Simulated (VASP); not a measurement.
**YbCu4Au: structure and properties in VASP**

Wanted: the relaxed cell of YbCu4Au and its properties. The steps: magnetic order: ferromagnetic, magnetic order: antiferromagnetic within the cell, magnetic order: antiferromagnetic, q = (0, 0, 1/2), magnetic order: antiferromagnetic, q = (1/2, 1/2, 0), the orders side by side, second relaxation, density, ELF and potential (LDA + U), bands along the symmetry lines (LDA + U), density of states (LDA + U), vibrations at Γ (LDA + U), independent-particle dielectric function (LDA + U) and ionic relaxation at fixed cell (LDA + U), changed input. Left out of this account: 1 further run (vcrelax: its energy ran away). The start is a computed cell from the Materials Project.

Calculated with VASP 6.6.1; LDA, DFT+U (Cu d 4 eV, Yb f 5 eV), spin-polarised from a ferromagnetic start; plane waves and PAW (Yb, Cu, Au), in the first sound run; inputs show where later runs differ.

## Step 1: Set-up

Symmetry: F-43m, No. 216, cubic system. The conventional cell has a = 7.066 Å, b = 7.066 Å, c = 7.066 Å, α = 90.00°, β = 90.00°, γ = 90.00°. Nearest to Yb lie 12 Cu at 2.93 Å and 4 Au at 3.06 Å. Nearest to Cu lie 6 Cu at 2.50 Å and 3 Au at 2.93 Å and 3 Yb at 2.93 Å. Nearest to Au lie 12 Cu at 2.93 Å and 4 Yb at 3.06 Å. Farther neighbours are not listed.

Structure file:

```xyz
6
Lattice="0.0000 3.5332 3.5332 3.5332 0.0000 3.5332 3.5332 3.5332 0.0000" Properties=species:S:1:pos:R:3 pbc="T T T"
Yb    0.0000    0.0000    0.0000
Cu    2.6503    2.6503    2.6503
Cu    2.6503    4.4161    4.4161
Cu    4.4161    4.4161    2.6503
Cu    4.4161    2.6503    4.4161
Au    5.2999    5.2999    5.2999
```

## Step 2: Magnetic order: ferromagnetic

The properties of a magnet depend on its order, so a few collinear patterns are compared first on the cell as listed, beginning with all moments parallel. LDA, the lowest rung, knows the local density alone. A Hubbard U penalises fractional filling of the localised shell, which semilocal functionals favour.

Contents of INCAR:

```
SYSTEM = YbCu4Au
PREC = Accurate
ENCUT = 450
EDIFF = 1E-06
NELM = 150
ISMEAR = 1
SIGMA = 0.2
LREAL = .FALSE.
ALGO = Normal
GGA = CA
NBANDS = 53
ISPIN = 2
MAGMOM = 1 0.6 0.6 0.6 0.6 0
LDAU = .TRUE.
LDAUTYPE = 2
LDAUL = 3 2 -1
LDAUU = 5 4 0
LDAUJ = 0 0 0
LDAUPRINT = 1
LASPH = .TRUE.
LMAXMIX = 6
AMIX = 0.2
BMIX = 1E-04
AMIX_MAG = 0.8
BMIX_MAG = 1E-04
LORBIT = 11
LWAVE = .FALSE.
LCHARG = .FALSE.
KPAR = 8
ISIF = 2
```

Contents of POSCAR:

```
YbCu4Au
1.0
    0.0000000000      3.5332390000      3.5332390000
    3.5332390000      0.0000000000      3.5332390000
    3.5332390000      3.5332390000      0.0000000000
Yb Cu Au
1 4 1
Direct
    0.0000000000      0.0000000000      0.0000000000
    0.3750570000      0.3750570000      0.3750570000
    0.8748290000      0.3750570000      0.3750570000
    0.3750570000      0.3750570000      0.8748290000
    0.3750570000      0.8748290000      0.3750570000
    0.7500000000      0.7500000000      0.7500000000
```

Contents of KPOINTS:

```
Automatic mesh
0
Gamma
6 6 6
0 0 0
```

Potentials, in the order of the species: Yb, Cu and Au (PBE family, release 64).

The run is started by

```sh
$ mpirun -np 8 vasp_std
```

Output:

```text
[banner, memory and clock lines left out]
running    8 mpi-ranks, on    1 nodes
 distrk:  each k-point on    1 cores,    8 groups
 distr:  one band on    1 cores,    1 groups

 POSCAR found type information on POSCAR YbCuAu
 POSCAR found :  3 types and       6 ions
|                                                                             |
|           W    W    AA    RRRRR   N    N  II  N    N   GGGG   !!!           |
|           W    W   A  A   R    R  NN   N  II  NN   N  G    G  !!!           |
|           W    W  A    A  R    R  N N  N  II  N N  N  G       !!!           |
|           W WW W  AAAAAA  RRRRR   N  N N  II  N  N N  G  GGG   !            |
|           WW  WW  A    A  R   R   N   NN  II  N   NN  G    G                |
|           W    W  A    A  R    R  N    N  II  N    N   GGGG   !!!           |
|                                                                             |
|     For optimal performance we recommend to set                             |
|       NCORE = 2 up to number-of-cores-per-socket                            |
|     NCORE specifies how many cores store one orbital (NPAR=cpu/NCORE).      |
|     This setting can greatly improve the performance of VASP for DFT.       |
|     The default, NCORE=1 might be grossly inefficient on modern             |
|     multi-core architectures or massively parallel machines. Do your        |
|     Unfortunately you need to use the default for GW and RPA                |
|     calculations (for HF NCORE is supported but not extensively tested      |
|     yet).                                                                   |
|                                                                             |

|                                                                             |
|               ----> ADVICE to this user running VASP <----                  |
|                                                                             |
|     You enforced a specific xc type in the INCAR file but a different       |
|     [... a line on the potential file left out ...]
|     I HOPE YOU KNOW WHAT YOU ARE DOING!                                     |
|                                                                             |

 LDA part: xc-table for (Slater(with rela. corr.)+CA(PZ))
 , standard interpolation
 POSCAR, INCAR and KPOINTS ok, starting setup
 FFT: planning ... GRIDC
 FFT: planning ... GRID_SOFT
 FFT: planning ... GRID
 WAVECAR not read
 entering main loop
       N       E                     dE             d eps       ncg     rms          rms(c)
DAV:   1     0.711045810390E+03    0.71105E+03   -0.27476E+04  5109   0.754E+03
DAV:   2     0.155378308932E+03   -0.55567E+03   -0.50006E+03  4168   0.101E+03
DAV:   3    -0.422204043813E+01   -0.15960E+03   -0.15030E+03  3737   0.284E+02
DAV:   4    -0.226937738976E+02   -0.18472E+02   -0.17996E+02  4221   0.112E+02
DAV:   5    -0.265025718983E+02   -0.38088E+01   -0.37933E+01  6411   0.413E+01    0.904E+01
DAV:   6    -0.237939640119E+02    0.27086E+01   -0.18776E+01  6176   0.413E+02    0.415E+01
DAV:   7    -0.264342232044E+02   -0.26403E+01   -0.60643E+01  5134   0.221E+02    0.379E+01
DAV:   8    -0.253723972008E+02    0.10618E+01   -0.38985E+00  5419   0.348E+01    0.257E+01
DAV:   9    -0.238222748072E+02    0.15501E+01   -0.17856E+00  5656   0.893E+01    0.220E+01
DAV:  10    -0.231125130642E+02    0.70976E+00   -0.13070E+00  6000   0.137E+02    0.234E+01
DAV:  11    -0.229082798478E+02    0.20423E+00   -0.80842E-01  5840   0.565E+01    0.137E+01
DAV:  12    -0.285502144299E+02   -0.56419E+01   -0.24680E+01  5142   0.115E+02    0.469E+01
DAV:  13    -0.276687440897E+02    0.88147E+00   -0.10575E+00  5896   0.136E+01    0.406E+01
DAV:  14    -0.231297356791E+02    0.45390E+01   -0.63276E+00  5236   0.515E+01    0.171E+01
DAV:  15    -0.214019238253E+02    0.17278E+01   -0.26684E+00  5604   0.640E+01    0.129E+01
DAV:  16    -0.224549058512E+02   -0.10530E+01   -0.16045E+00  6244   0.275E+01    0.122E+01
DAV:  17    -0.223884008668E+02    0.66505E-01   -0.26645E-01  4947   0.620E+01    0.108E+01
DAV:  18    -0.223889466447E+02   -0.54578E-03   -0.60199E-02  5508   0.268E+00    0.104E+01
DAV:  19    -0.224383166619E+02   -0.49370E-01   -0.20461E-02  5859   0.563E+00    0.991E+00
DAV:  20    -0.227131741287E+02   -0.27486E+00   -0.56935E-02  5543   0.959E+00    0.810E+00
DAV:  21    -0.230166202007E+02   -0.30345E+00   -0.61964E-02  5796   0.142E+01    0.763E+00
DAV:  22    -0.229497567737E+02    0.66863E-01   -0.40456E-02  4966   0.165E+01    0.486E+00
DAV:  23    -0.229303312698E+02    0.19426E-01   -0.34723E-02  5928   0.868E+00    0.316E+00
DAV:  24    -0.229309499523E+02   -0.61868E-03   -0.57602E-03  4653   0.453E-01    0.322E+00
DAV:  25    -0.229160136658E+02    0.14936E-01   -0.11999E-03  5617   0.160E+00    0.315E+00
DAV:  26    -0.229171864804E+02   -0.11728E-02   -0.16762E-04  6096   0.177E-01    0.316E+00
DAV:  27    -0.229142709487E+02    0.29155E-02   -0.49060E-04  5246   0.137E+00    0.308E+00
DAV:  28    -0.229013403011E+02    0.12931E-01   -0.53605E-03  5092   0.410E+00    0.274E+00
DAV:  29    -0.228863446149E+02    0.14996E-01   -0.13724E-02  5504   0.584E+00    0.246E+00
DAV:  30    -0.228801380693E+02    0.62065E-02   -0.80711E-03  6496   0.225E+00    0.244E+00
[...]
DAV:  48    -0.228675390579E+02    0.36729E-03   -0.19676E-04  5920   0.437E-01    0.134E+00
DAV:  49    -0.228675776646E+02   -0.38607E-04   -0.51176E-05  6566   0.157E-01    0.105E+00
DAV:  50    -0.228674831657E+02    0.94499E-04   -0.99283E-05  5675   0.387E-01    0.762E-01
DAV:  51    -0.228674280172E+02    0.55149E-04   -0.16285E-04  5166   0.650E-01    0.614E-01
DAV:  52    -0.228674613280E+02   -0.33311E-04   -0.53596E-04  5641   0.906E-01    0.280E-01
DAV:  53    -0.228675038155E+02   -0.42487E-04   -0.11645E-04  6360   0.249E-01    0.193E-01
DAV:  54    -0.228675144719E+02   -0.10656E-04   -0.14813E-05  3633   0.136E-01    0.142E-01
DAV:  55    -0.228675016176E+02    0.12854E-04   -0.14414E-05  4161   0.217E-01    0.114E-01
DAV:  56    -0.228675051214E+02   -0.35037E-05   -0.49014E-05  4666   0.373E-01    0.983E-02
DAV:  57    -0.228675072455E+02   -0.21241E-05   -0.10293E-05  5033   0.464E-02    0.119E-01
DAV:  58    -0.228675059241E+02    0.13213E-05   -0.29755E-06  2698   0.581E-02    0.959E-02
DAV:  59    -0.228675055375E+02    0.38660E-06   -0.82958E-07  2357   0.225E-02
   1 F= -.22867506E+02 E0= -.22863308E+02  d E =-.125913E-01  mag=    -0.0003
```

Run time: 55 s. Hardware: 8 MPI ranks of Intel Xeon 6975P-C (Granite Rapids), shared host; peak memory 2.7 GiB.

The logs omit lines about the potential files and the build; timing stands in the text.

(Part 1 of 12 ends here.)

[Lines on the potential files, build, host, timing and source positions are cut from VASP's logs without a mark.]

[Logs are printed without paths, hosts, clocks, repeated set-up lines and the standing remarks that a program may print on its own settings, such as how far it seeks lower states.]

[Hosts, paths, dates, database ids (printed as entryN), source tags and the programs' standing remarks are cut or masked in the printed files.]

[A measured line is paired with the nearest computed mode of its activity, which favours agreement.]

[In band tables of VASP the shares of atoms and orbitals are scaled to a sum of 1 inside the atoms' spheres.]
